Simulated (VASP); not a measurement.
Calculation: PBE GGA, VASP's PBE PAW potentials (set 64) (plane waves; VASP).

VASP ran on this input.

**KPOINTS**
```
Automatic
0
gamma
  4 4 1
0 0 0
```

**POSCAR**
```
Si on Cu
1
    6.6515890000     0.0000000000     0.0000000000
   -3.3257950000     5.7604450000     0.0000000000
    0.0000000000     0.0000000000    30.5077790000
Cu Si
28 18
Direct
  0.9997902314   0.0000729449   0.2442998520
  0.1902443795   0.2383371417   0.3134545659
  0.2327323128   0.0437040702   0.3821127945
  0.9993253590   0.9984657140   0.4561088785
  0.1428938883   0.4291623377   0.2440912094
  0.3345073109   0.6674308252   0.3132102321
  0.3791690524   0.4768362563   0.3821541919
  0.1450686237   0.4316405888   0.4527463479
  0.2862784726   0.8577498117   0.2440362819
  0.4756608181   0.0961882265   0.3132855813
  0.5242665981   0.9096494072   0.3828059293
  0.2864393838   0.8607210442   0.4539650651
  0.4279417251   0.2860305216   0.2438799735
  0.6190407089   0.5236988702   0.3134532189
  0.6682059896   0.3316725169   0.3829779495
  0.4255573219   0.2839795559   0.4487521114
  0.5721960837   0.7142403414   0.2439066621
  0.7617846545   0.9523184447   0.3138213247
  0.8123164435   0.7607397112   0.3826200857
  0.5732013466   0.7150789801   0.4489496812
  0.7139513667   0.1424392040   0.2443421455
  0.9053347398   0.3806541843   0.3137235413
  0.9513153562   0.1891043138   0.3841809510
  0.7140810979   0.1409976183   0.4575043113
  0.8569644490   0.5704133487   0.2440822950
  0.0469204351   0.8083747398   0.3127860473
  0.0985904754   0.6213314099   0.3826174865
  0.8568438845   0.5688495490   0.4516813779
  0.6653491460   0.1676992455   0.5495444545
  0.3304134908   0.1614330953   0.5211836241
  0.6657645858   0.5004447912   0.6522779703
  0.6668414227   0.1668344376   0.6278266879
  0.3335028827   0.1667485074   0.7521324973
  0.6667304032   0.5000699141   0.7308733392
  0.9993072408   0.8303161781   0.5484132083
  0.6735626267   0.8426492886   0.5209436488
  0.0012259247   0.1670801550   0.6522724349
  0.9999115485   0.8328266957   0.6272629301
  0.6666890849   0.8334548124   0.7521874392
  0.9999804182   0.1666896039   0.7308461609
  0.3350166774   0.5017263912   0.5467118823
  0.9958418414   0.4959373579   0.5207112769
  0.3330196507   0.8326267696   0.6523102285
  0.3331871291   0.5004459692   0.6262670684
  0.9999305941   0.5000075837   0.7522809218
  0.3331028235   0.8331275251   0.7308551341
```

### INCAR
```
ALGO = Normal
DIPOL = 0.5 0.5 0.5
EDIFF = 1E-6
ENCUT = 350
GGA = PE
IDIPOL = 3
ISMEAR = 1
LASPH = T
LCHARG = F
LDIPOL = T
LMAXMIX = 4
LORBIT = 11
LREAL = Auto
LVHAR = T
LWAVE = F
NELM = 100
NELMIN = 4
PREC = Normal
SIGMA = 0.1
SYMPREC = 1E-4
SYSTEM = Si on Cu
```

POTCAR, in this order: Cu Si (PBE.64 set). Program: vasp_std. Read from the step before: WAVECAR.

The resulting files:

**OSZICAR**
```
       N       E                     dE             d eps       ncg     rms          rms(c)
DAV:   1    -0.193973355507E+03   -0.19397E+03   -0.80905E-01  7712   0.395E+00    0.142E+00
DAV:   2    -0.227094236122E+03   -0.33121E+02   -0.11210E+02  7616   0.789E+01    0.438E+01
DAV:   3    -0.195927151283E+03    0.31167E+02   -0.49751E+01  8288   0.571E+01    0.477E+00
DAV:   4    -0.193821144377E+03    0.21060E+01   -0.49906E+00  7920   0.167E+01    0.866E-01
DAV:   5    -0.193889460130E+03   -0.68316E-01   -0.15405E+00  7232   0.571E+00    0.108E+00
DAV:   6    -0.193846781608E+03    0.42679E-01   -0.52373E-01  5944   0.400E+00    0.368E-01
DAV:   7    -0.193846720403E+03    0.61206E-04   -0.21691E-02  5984   0.101E+00    0.329E-01
DAV:   8    -0.193846882069E+03   -0.16167E-03   -0.12559E-02  5344   0.923E-01    0.297E-01
DAV:   9    -0.193846499666E+03    0.38240E-03   -0.13703E-03  5544   0.341E-01    0.255E-01
DAV:  10    -0.193845957060E+03    0.54261E-03   -0.77718E-04  8032   0.257E-01    0.192E-01
DAV:  11    -0.193845550089E+03    0.40697E-03   -0.21252E-04  8144   0.318E-01    0.157E-01
DAV:  12    -0.193845392700E+03    0.15739E-03   -0.30334E-04  8200   0.146E-01    0.123E-01
DAV:  13    -0.193845168395E+03    0.22431E-03   -0.20919E-04  7880   0.140E-01    0.876E-02
DAV:  14    -0.193845035590E+03    0.13281E-03   -0.12303E-04  8424   0.124E-01    0.570E-02
DAV:  15    -0.193844996608E+03    0.38982E-04   -0.89704E-05  7656   0.509E-02    0.384E-02
DAV:  16    -0.193844972174E+03    0.24434E-04   -0.17677E-05  5608   0.434E-02    0.288E-02
DAV:  17    -0.193844959727E+03    0.12448E-04   -0.14552E-05  6704   0.289E-02    0.209E-02
DAV:  18    -0.193844956136E+03    0.35906E-05   -0.12882E-05  5152   0.213E-02    0.168E-02
DAV:  19    -0.193844950089E+03    0.60472E-05   -0.24423E-06  3472   0.253E-02    0.118E-02
DAV:  20    -0.193844947193E+03    0.28959E-05   -0.36774E-06  4080   0.187E-02    0.796E-03
DAV:  21    -0.193844946652E+03    0.54091E-06   -0.50129E-06  4176   0.896E-03
   1 F= -.19384495E+03 E0= -.19383999E+03  d E =-.148558E-01
```

OUTCAR:
```
------------------------ aborting loop because EDIFF is reached ----------------------------------------
  FORCE on cell =-STRESS in cart. coord.  units (eV):
  Direction    XX          YY          ZZ          XY          YZ          ZX
  --------------------------------------------------------------------------------------
  Total       11.5801228     11.4041965      2.2936505     -0.0762037     -0.0045289     -0.0538475
  in kB       15.8720022     15.6308733      3.1437339     -0.1044467     -0.0062075     -0.0738048
  external PRESSURE =      11.5488698 kB  Pullay stress =       0.0000000 kB
  volume of cell :     1168.94
      direct lattice vectors                 reciprocal lattice vectors
     6.651589000  0.000000000  0.000000000     0.150340016  0.086798863  0.000000000
    -3.325795000  5.760445000  0.000000000     0.000000000  0.173597699  0.000000000
     0.000000000  0.000000000 30.507779000     0.000000000  0.000000000  0.032778525
 POSITION                                       TOTAL-FORCE (eV/Angst)
 -----------------------------------------------------------------------------------
      6.64995      0.00042      7.45305         0.000058     -0.002133     -0.017586
      0.47277      1.37293      9.56280        -0.011840     -0.012514     -0.022116
      1.40269      0.25175     11.65741         0.005098      0.001358     -0.012867
      3.32641      5.75161     13.91487         0.005879     -0.026139      0.045490
     -0.47683      2.47217      7.44668         0.000162      0.003336     -0.010833
      0.00527      3.84470      9.55535        -0.010196      0.021564     -0.032132
      0.93622      2.74679     11.65868         0.037725     -0.000508     -0.053653
     -0.47061      2.48644     13.81229        -0.055407      0.012274      0.032242
     -0.94849      4.94102      7.44500        -0.004620     -0.000308     -0.025904
      2.84400      0.55409      9.55765        -0.009049     -0.005619     -0.012267
      0.46190      5.23999     11.67856        -0.019752     -0.011624     -0.000912
     -0.95730      4.95814     13.84947        -0.011402     -0.027002     -0.002993
      1.89521      1.64766      7.44024        -0.000293     -0.003409     -0.016235
      2.37589      3.01674      9.56276         0.009527      0.000382     -0.047884
      3.34156      1.91058     11.68381        -0.014199      0.002640     -0.044067
      1.88617      1.63585     13.69043        -0.000828     -0.011433      0.011894
      1.43060      4.11434      7.44105        -0.000144      0.004350     -0.012633
      1.89986      5.48578      9.57399        -0.001084      0.006143      0.008771
      2.87313      4.38220     11.67289        -0.013383     -0.002615     -0.047558
      1.43449      4.11917     13.69646        -0.006618      0.023255      0.020156
      4.27519      0.82051      7.45434         0.002261     -0.000279     -0.001332
      4.75594      2.19274      9.57101         0.012402      0.002690      0.011739
      5.69884      1.08932     11.72051         0.003154     -0.016189      0.035035
      4.28084      0.81221     13.95744        -0.009169      0.041225      0.111294
      3.80310      3.28583      7.44641         0.001452      0.002864     -0.015012
     -2.37639      4.65660      9.54241         0.012654     -0.003419     -0.009805
     -1.41064      3.57915     11.67281         0.005613      0.014552     -0.031218
      3.80750      3.27683     13.77980         0.084520     -0.018171      0.035891
      3.86790      0.96602     16.76538        -0.017430     -0.035186      0.099192
      1.66088      0.92993     15.90015         0.032893     -0.006101      0.001155
      2.76402      2.88278     19.89955        -0.023864     -0.002792     -0.020542
      3.88070      0.96104     19.15360         0.000572     -0.000764     -0.037595
      1.66375      0.96055     22.94589        -0.006033     -0.007411      0.027676
      2.77169      2.88063     22.29732        -0.002349      0.008390      0.053616
      3.88552      4.78299     16.73087        -0.013013      0.040715      0.073071
      1.67778      4.85403     15.89283        -0.001235     -0.007334      0.015678
     -0.54752      0.96246     19.89938         0.008064      0.022168     -0.033668
      3.88119      4.79745     19.13640        -0.001820      0.009136     -0.092813
      1.66264      4.80107     22.94757        -0.009216     -0.004353      0.032965
      6.09708      0.96021     22.29649         0.006498      0.018400      0.041163
      0.55975      2.89017     16.67897         0.032067     -0.005335      0.054286
      4.97454      2.85682     15.88574        -0.046898      0.005848     -0.054837
     -0.55404      4.79630     19.90054         0.011119     -0.021367     -0.020670
      0.55184      2.88279     19.10602         0.007506      0.002201     -0.124131
      4.98820      2.88027     22.95042        -0.001208     -0.013290      0.043374
     -0.55515      4.79919     22.29677         0.011824      0.001801      0.046575
 -----------------------------------------------------------------------------------
    total drift:                                0.000342     -0.033244      0.028526
  FREE ENERGIE OF THE ION-ELECTRON SYSTEM (eV)
  ---------------------------------------------------
  free  energy   TOTEN  =      -193.8449466522 eV

  energy  without entropy=     -193.8300908875  energy(sigma->0) =     -193.83999473

 total charge

# of ion       s       p       d       tot
------------------------------------------
    1        0.460   0.311   9.180   9.952
    2        0.452   0.391   9.177  10.019
    3        0.456   0.389   9.180  10.025
    4        0.436   0.353   9.182   9.971
    5        0.461   0.309   9.180   9.950
    6        0.453   0.391   9.178  10.022
    7        0.456   0.410   9.162  10.028
    8        0.458   0.387   9.172  10.017
    9        0.459   0.311   9.181   9.951
   10        0.451   0.392   9.177  10.020
   11        0.453   0.389   9.176  10.017
   12        0.437   0.336   9.192   9.965
   13        0.463   0.308   9.179   9.950
   14        0.454   0.389   9.177  10.020
   15        0.453   0.396   9.170  10.019
   16        0.478   0.430   9.157  10.066
   17        0.463   0.308   9.179   9.950
   18        0.449   0.391   9.175  10.014
   19        0.455   0.396   9.172  10.023
   20        0.477   0.430   9.158  10.066
   21        0.461   0.311   9.180   9.951
   22        0.449   0.391   9.175  10.015
   23        0.446   0.382   9.175  10.003
   24        0.430   0.350   9.179   9.959
   25        0.461   0.310   9.180   9.951
   26        0.454   0.393   9.179  10.025
   27        0.454   0.389   9.180  10.024
   28        0.459   0.384   9.174  10.016
   29        0.765   0.904   0.000   1.669
   30        0.752   0.898   0.000   1.650
   31        0.765   0.906   0.000   1.671
   32        0.763   0.930   0.000   1.693
   33        0.792   0.887   0.000   1.679
   34        0.754   0.936   0.000   1.690
   35        0.766   0.892   0.000   1.658
   36        0.749   0.900   0.000   1.649
   37        0.765   0.905   0.000   1.671
   38        0.763   0.928   0.000   1.691
...
```
(Selected blocks of OUTCAR.)

This is a single-point run at fixed atoms and cell. Its electronic loop converged, but forces of up to 0.12 eV/Å remain, so the geometry is not fully relaxed.

The cell is a stack of two materials on one in-plane lattice, and it is held under in-plane compression.
